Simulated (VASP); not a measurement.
Level of theory: PBE GGA, VASP's PBE PAW potentials (set 64) (plane waves; VASP).

The input files of a VASP run:

### KPOINTS
```
Automatic
0
G
 12 12 12
```

### INCAR
```
SYSTEM = VN
PREC = Accurate; ENCUT = 520; LREAL = .FALSE.
LASPH = .TRUE.
EDIFF = 1E-6; NELM = 100; ALGO = Normal
LMAXMIX = 4
ISMEAR = 1; SIGMA = 0.1
GGA = PE
MAGMOM = 2.0 0.0
ISPIN = 2
IBRION = 2; NSW = 60; ISIF = 3
EDIFFG = -0.01
LWAVE = .FALSE.; LCHARG = .FALSE.; LORBIT = 10
```

### POSCAR
```
VN
1
    0.0000000000     2.4192000000     2.4192000000
    2.4192000000     0.0000000000     2.4192000000
    2.4192000000     2.4192000000     0.0000000000
V N
1 1
Direct
  0.0000000000   0.0000000000   0.0000000000
  0.5000000000   0.5000000000   0.5000000000
```

POTCAR, in this order: V_sv N (PBE.64 set). Program: vasp_std.

The resulting files:

**OSZICAR**
```
       N       E                     dE             d eps       ncg     rms          rms(c)
DAV:   1     0.146517345430E+03    0.14652E+03   -0.98178E+03  4032   0.136E+03
DAV:   2    -0.133724424068E+02   -0.15989E+03   -0.15478E+03  4362   0.376E+02
DAV:   3    -0.220271191786E+02   -0.86547E+01   -0.84776E+01  4848   0.874E+01
DAV:   4    -0.221671789083E+02   -0.14006E+00   -0.13956E+00  4260   0.112E+01
DAV:   5    -0.221685768548E+02   -0.13979E-02   -0.13973E-02  4758   0.110E+00    0.173E+01
DAV:   6    -0.214757777562E+02    0.69280E+00   -0.40872E+01  5212   0.615E+01    0.239E+01
DAV:   7    -0.174421246920E+02    0.40337E+01   -0.35461E+01  5296   0.497E+01    0.625E+00
DAV:   8    -0.171965511581E+02    0.24557E+00   -0.90169E-01  4068   0.844E+00    0.464E+00
DAV:   9    -0.169041567463E+02    0.29239E+00   -0.85857E-01  4830   0.963E+00    0.183E+00
DAV:  10    -0.169379299857E+02   -0.33773E-01   -0.80640E-02  4356   0.237E+00    0.145E+00
DAV:  11    -0.169352999348E+02    0.26301E-02   -0.71643E-03  4584   0.875E-01    0.126E+00
DAV:  12    -0.169199841110E+02    0.15316E-01   -0.20523E-02  4640   0.174E+00    0.535E-01
DAV:  13    -0.169174783485E+02    0.25058E-02   -0.61026E-03  4928   0.761E-01    0.127E-01
DAV:  14    -0.169174314779E+02    0.46871E-04   -0.14604E-03  4524   0.346E-01    0.620E-02
DAV:  15    -0.169175314557E+02   -0.99978E-04   -0.10176E-04  4690   0.992E-02    0.589E-02
DAV:  16    -0.169175147575E+02    0.16698E-04   -0.34009E-05  4230   0.563E-02    0.309E-02
DAV:  17    -0.169175067726E+02    0.79849E-05   -0.13873E-05  4742   0.359E-02    0.140E-02
DAV:  18    -0.169175051245E+02    0.16481E-05   -0.50216E-06  3772   0.226E-02    0.275E-03
DAV:  19    -0.169175051242E+02    0.23920E-09   -0.63247E-07  2034   0.782E-03
   1 F= -.16917505E+02 E0= -.16917672E+02  d E =-.169175E+02  mag=     1.9792
       N       E                     dE             d eps       ncg     rms          rms(c)
DAV:   1    -0.955977691913E+02   -0.78680E+02   -0.14547E+03  4032   0.458E+02    0.103E+02
DAV:   2    -0.272070043073E+02    0.68391E+02   -0.16891E+02  4032   0.239E+02    0.243E+01
DAV:   3    -0.196906086121E+02    0.75164E+01   -0.20635E+01  4280   0.575E+01    0.160E+01
DAV:   4    -0.190868730763E+02    0.60374E+00   -0.13687E+00  4428   0.130E+01    0.120E+01
DAV:   5    -0.190173054311E+02    0.69568E-01   -0.84082E-02  4392   0.398E+00    0.579E+00
DAV:   6    -0.189814529824E+02    0.35852E-01   -0.58689E-02  4446   0.337E+00    0.688E-01
DAV:   7    -0.189840459154E+02   -0.25929E-02   -0.44555E-03  4254   0.874E-01    0.159E-01
DAV:   8    -0.189840768907E+02   -0.30975E-04   -0.15234E-04  4678   0.172E-01    0.797E-02
DAV:   9    -0.189840725865E+02    0.43042E-05   -0.44752E-05  4248   0.100E-01    0.356E-02
DAV:  10    -0.189840739134E+02   -0.13269E-05   -0.98128E-06  4176   0.467E-02    0.654E-03
DAV:  11    -0.189840743743E+02   -0.46085E-06   -0.34697E-07  2256   0.820E-03
   2 F= -.18984074E+02 E0= -.18984513E+02  d E =-.206657E+01  mag=    -0.0000
       N       E                     dE             d eps       ncg     rms          rms(c)
DAV:   1    -0.241683747083E+02   -0.51843E+01   -0.99143E+01  4032   0.161E+02    0.269E+01
DAV:   2    -0.231811381885E+02    0.98724E+00   -0.58868E+01  4380   0.951E+01    0.125E+01
DAV:   3    -0.194763323795E+02    0.37048E+01   -0.56816E+00  4980   0.326E+01    0.450E+00
DAV:   4    -0.194155644637E+02    0.60768E-01   -0.18878E+00  4980   0.124E+01    0.286E+00
DAV:   5    -0.193325116981E+02    0.83053E-01   -0.51620E-01  4856   0.102E+01    0.201E+00
DAV:   6    -0.193272869632E+02    0.52247E-02   -0.28034E-02  4056   0.209E+00    0.132E+00
DAV:   7    -0.193238453015E+02    0.34417E-02   -0.58053E-02  5388   0.318E+00    0.538E-01
DAV:   8    -0.193194308138E+02    0.44145E-02   -0.90431E-03  5616   0.126E+00    0.291E-01
DAV:   9    -0.193194705182E+02   -0.39704E-04   -0.45965E-04  4104   0.261E-01    0.184E-01
DAV:  10    -0.193193619815E+02    0.10854E-03   -0.19258E-04  5012   0.128E-01    0.829E-02
DAV:  11    -0.193193661094E+02   -0.41279E-05   -0.24728E-05  4092   0.691E-02    0.469E-02
DAV:  12    -0.193193566296E+02    0.94798E-05   -0.17149E-05  5688   0.440E-02    0.267E-02
DAV:  13    -0.193193560906E+02    0.53899E-06   -0.59096E-06  4032   0.290E-02
   3 F= -.19319356E+02 E0= -.19319825E+02  d E =-.240185E+01  mag=     0.0000
       N       E                     dE             d eps       ncg     rms          rms(c)
DAV:   1    -0.193440200213E+02   -0.24663E-01   -0.49632E-01  4032   0.107E+01    0.188E+00
DAV:   2    -0.193276168660E+02    0.16403E-01   -0.10339E-01  4044   0.493E+00    0.596E-01
DAV:   3    -0.193217459696E+02    0.58709E-02   -0.15917E-02  5220   0.164E+00    0.280E-01
DAV:   4    -0.193210571556E+02    0.68881E-03   -0.34752E-03  4344   0.776E-01    0.126E-01
DAV:   5    -0.193210414179E+02    0.15738E-04   -0.19765E-04  4236   0.189E-01    0.393E-02
DAV:   6    -0.193210249154E+02    0.16503E-04   -0.52954E-05  4800   0.766E-02    0.113E-02
DAV:   7    -0.193210249518E+02   -0.36418E-07   -0.17366E-06  3484   0.158E-02
   4 F= -.19321025E+02 E0= -.19321495E+02  d E =-.240352E+01  mag=     0.0000
```

**OUTCAR**
```
------------------------ aborting loop because EDIFF is reached ----------------------------------------
  FORCE on cell =-STRESS in cart. coord.  units (eV):
  Direction    XX          YY          ZZ          XY          YZ          ZX
  --------------------------------------------------------------------------------------
  Total        0.0087204      0.0087204      0.0087204     -0.0000000     -0.0000000     -0.0000000
  in kB        0.8000501      0.8000501      0.8000501     -0.0000000     -0.0000000     -0.0000000
  external PRESSURE =       0.8000501 kB  Pullay stress =       0.0000000 kB
  volume of cell :       17.46
      direct lattice vectors                 reciprocal lattice vectors
     0.000000000  2.059208414  2.059208414    -0.242811751  0.242811751  0.242811751
     2.059208414  0.000000000  2.059208414     0.242811751 -0.242811751  0.242811751
     2.059208414  2.059208414 -0.000000000     0.242811751  0.242811751 -0.242811751
  FREE ENERGIE OF THE ION-ELECTRON SYSTEM (eV)
  ---------------------------------------------------
  free  energy   TOTEN  =       -19.3210249518 eV

  energy  without entropy=      -19.3224337490  energy(sigma->0) =      -19.32149455

 total charge

# of ion       s       p       d       tot
------------------------------------------
    1        2.240   6.279   3.153  11.671
    2        1.243   2.489   0.000   3.732
--------------------------------------------------
tot          3.483   8.768   3.153  15.404

 magnetization (x)

# of ion       s       p       d       tot
------------------------------------------
    1       -0.000   0.000  -0.000  -0.000
    2       -0.000  -0.000   0.000  -0.000
--------------------------------------------------
tot         -0.000  -0.000  -0.000  -0.000

 reached required accuracy - stopping structural energy minimisation
```
(Selected blocks of OUTCAR.)

File CONTCAR:
```
VN
   1.00000000000000
     0.0000000000000000    2.0592084142781237    2.0592084142781237
     2.0592084142781237    0.0000000000000000    2.0592084142781237
     2.0592084142781237    2.0592084142781237   -0.0000000000000000
  V               N
     1     1
Direct
     1.0000000000000000    1.0000000000000000    0.0000000000000000
     0.5000000000000000    0.5000000000000000    0.5000000000000000
```

Energy and stress use the plane-wave basis of the starting cell. The moments were started parallel, and other spin orders were not tried in this run.

The structure was generated: VN was put into the rock salt type (Fm-3m), which need not be its known phase. This run relaxes it. Symmetry was kept, so distortions that lower it aren't found.
